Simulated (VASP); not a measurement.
Computed with PBEsol GGA, VASP's PBE PAW potentials (set 64) (plane waves; VASP).

Input for VASP

### POSCAR
```
PbI2
1
    2.2665991560     1.3086220464     7.0801437242
   -2.2665991560     1.3086220464     7.0801437242
    0.0000000000    -2.6172430835     7.0801437215
Pb I
1 2
Direct
  0.0000000000   0.0000000000   0.0000000000
  0.2453434153   0.2453434153   0.2453434153
  0.7546565847   0.7546565847   0.7546565847
```

File KPOINTS:
```
Automatic mesh
0
Gamma
 7 7 7
0 0 0
```

### INCAR
```
# general
SYSTEM  = PbI2
PREC    = Accurate
ENCUT   = 400   # plane-wave cut-off (eV)
LREAL   = F   # projection in real space or not
LASPH   = T
NBANDS  = 54

# electronic loop
EDIFF   = 1E-7   # SCF stop (eV)
NELM    = 100   # most electronic steps
ALGO    = Normal
LMAXMIX = 4   # l cut-off of mixed one-centre charges

# smearing
ISMEAR  = 0   # Gaussian
SIGMA   = 0.01

# functional
GGA     = PS

# output
LWAVE   = F
LCHARG  = F
NEDOS   = 1001

# other
LOPTICS = T
CSHIFT  = 0.1
```

POTCAR, in this order: Pb_d I (PBE.64 set). Program: vasp_std.

Output

### OUTCAR
```
 ion  position               nearest neighbor table
   1  0.000  0.000  0.000-   3 3.22   2 3.22   3 3.22   3 3.22   2 3.22   2 3.22
   2  0.245  0.245  0.245-   1 3.22   1 3.22   1 3.22
   3  0.755  0.755  0.755-   1 3.22   1 3.22   1 3.22
  LATTYP: Found a trigonal (rhomboedric) cell.
 ALAT       =     7.5484037087
 COS(alpha) =     0.8196694743
 Subroutine PRICEL returns:
 Original cell was already a primitive cell.
 Subroutine GETGRP returns: Found 12 space group operations
The static configuration has the point symmetry D_3d.
The dynamic configuration has the point symmetry D_3d.
 Subroutine INISYM returns: Found 12 space group operations
 Subroutine IBZKPT returns following result:
 Found     44 irreducible k-points:

 Following reciprocal coordinates:
            Coordinates               Weight
  0.000000  0.000000  0.000000      1.000000
  0.142857 -0.000000  0.000000      6.000000
  0.285714  0.000000  0.000000      6.000000
  0.428571 -0.000000  0.000000      6.000000
  0.142857  0.142857  0.000000      6.000000
  0.285714  0.142857  0.000000     12.000000
  0.428571  0.142857  0.000000     12.000000
...
```

OSZICAR:
```
       N       E                     dE             d eps       ncg     rms          rms(c)
DAV:   1     0.223158524289E+03    0.22316E+03   -0.81568E+03  4760   0.375E+02
DAV:   2     0.153060467452E+02   -0.20785E+03   -0.18892E+03  5160   0.130E+02
DAV:   3    -0.866068235516E+01   -0.23967E+02   -0.23425E+02  5666   0.499E+01
DAV:   4    -0.946359215372E+01   -0.80291E+00   -0.80154E+00  5952   0.951E+00
DAV:   5    -0.949569411323E+01   -0.32102E-01   -0.32098E-01  7002   0.195E+00    0.371E+00
DAV:   6    -0.934228666909E+01    0.15341E+00   -0.21622E-01  7304   0.161E+00    0.235E+00
DAV:   7    -0.933391278154E+01    0.83739E-02   -0.79940E-02  6904   0.667E-01    0.888E-01
DAV:   8    -0.933461661628E+01   -0.70383E-03   -0.10409E-02  6598   0.409E-01    0.167E-01
DAV:   9    -0.933460795321E+01    0.86631E-05   -0.68729E-04  6568   0.834E-02    0.796E-02
DAV:  10    -0.933465124099E+01   -0.43288E-04   -0.89178E-05  5726   0.243E-02    0.189E-02
DAV:  11    -0.933464993992E+01    0.13011E-05   -0.91340E-06  6864   0.852E-03    0.916E-03
DAV:  12    -0.933465035138E+01   -0.41145E-06   -0.13435E-06  5570   0.327E-03    0.396E-03
DAV:  13    -0.933465036890E+01   -0.17524E-07   -0.17124E-07  6232   0.132E-03
   1 F= -.93346504E+01 E0= -.93346504E+01  d E =-.360900E-24
 imaginary and real dielectric function
```

OUTCAR:
```
------------------------ aborting loop because EDIFF is reached ----------------------------------------
  FORCE on cell =-STRESS in cart. coord.  units (eV):
  Direction    XX          YY          ZZ          XY          YZ          ZX
  --------------------------------------------------------------------------------------
  Total        0.0186664      0.0186664      0.0212821      0.0000000      0.0000000      0.0000000
  in kB        0.2373496      0.2373496      0.2706093      0.0000000      0.0000000      0.0000000
  external PRESSURE =       0.2484362 kB  Pullay stress =       0.0000000 kB
  volume of cell :      126.00
      direct lattice vectors                 reciprocal lattice vectors
     2.266599156  1.308622046  7.080143724     0.220594806  0.127360463  0.047080018
    -2.266599156  1.308622046  7.080143724    -0.220594806  0.127360463  0.047080018
     0.000000000 -2.617243084  7.080143721     0.000000000 -0.254720926  0.047080036
 POSITION                                       TOTAL-FORCE (eV/Angst)
 -----------------------------------------------------------------------------------
      0.00000      0.00000      0.00000         0.000000     -0.000000      0.000000
      0.00000      0.00000      5.21120         0.000000      0.000000      0.019313
      0.00000      0.00000     16.02923         0.000000     -0.000000     -0.019313
 -----------------------------------------------------------------------------------
    total drift:                                0.000000      0.000000      0.000000
  FREE ENERGIE OF THE ION-ELECTRON SYSTEM (eV)
  ---------------------------------------------------
  free  energy   TOTEN  =        -9.3346503689 eV

  energy  without entropy=       -9.3346503689  energy(sigma->0) =       -9.33465037

 plasma frequency squared (from intraband transitions) (eV^2)
  --------------------------------------------------------------------------------------
       0.000       0.000       0.000
       0.000       0.000       0.000
      -0.000       0.000       0.000

 plasma frequency squared (from interband transitions, int dw w eps(2)(w)) (eV^2)
  --------------------------------------------------------------------------------------
     249.966       0.000       0.000       0.000      -0.000      -0.000
       0.000      -0.000     249.966       0.000       0.000       0.000
      -0.000      -0.000       0.000       0.000     250.004       0.000
```
(Selected blocks of OUTCAR.)

**OUTCAR**
```
 val. band max:        2.5219934372   @ k =   0.4286   0.4286   0.4286

 cond. band min:       4.7048467320   @ k =   0.4286   0.4286   0.4286


 Fermi energy:         2.5897865615

 k-point     1 :       0.0000    0.0000    0.0000
  band No.  band energies     occupation
      1     -13.5287      2.00000
      2     -13.5287      2.00000
      3     -13.5114      2.00000
      4     -13.5040      2.00000
      5     -13.5040      2.00000
      6      -9.7402      2.00000
      7      -9.0093      2.00000
      8      -4.4378      2.00000
      9       1.3329      2.00000
     10       1.5341      2.00000
     11       1.5341      2.00000
     12       1.6213      2.00000
     13       1.6213      2.00000
     14       1.7031      2.00000
     15       4.9004      0.00000
     16       5.7342      0.00000
     17       5.7342      0.00000
     18       8.6602      0.00000
     19       9.8532      0.00000
     20       9.8532      0.00000
     21      10.1595      0.00000
     22      10.9668      0.00000
     23      12.1548      0.00000
     24      12.3054      0.00000
     25      12.3054      0.00000
     26      12.3664      0.00000
     27      12.3664      0.00000
     28      13.0406      0.00000
     29      14.6069      0.00000
     30      14.6069      0.00000
     31      15.1262      0.00000
     32      15.6006      0.00000
     33      15.6006      0.00000
     34      16.2955      0.00000
     35      21.2753      0.00000
     36      21.2753      0.00000
     37      21.9851      0.00000
     38      22.0892      0.00000
     39      22.1382      0.00000
     40      22.1382      0.00000
     41      22.7316      0.00000
     42      23.4492      0.00000
     43      23.4492      0.00000
     44      24.1606      0.00000
     45      24.3851      0.00000
     46      24.3851      0.00000
     47      24.9457      0.00000
     48      24.9848      0.00000
     49      24.9848      0.00000
     50      25.2623      0.00000
     51      25.5427      0.00000
...
```

The dielectric response may not be converged in the k-mesh; for small gaps it tends to come out too large. Unless said otherwise, spin-orbit coupling is left out, though it shifts the bands of the heavy elements here.

The structure comes from a measured PbI2 entry (R-3m) of the Crystallography Open Database, whose conditions weren't checked. It was relaxed first.
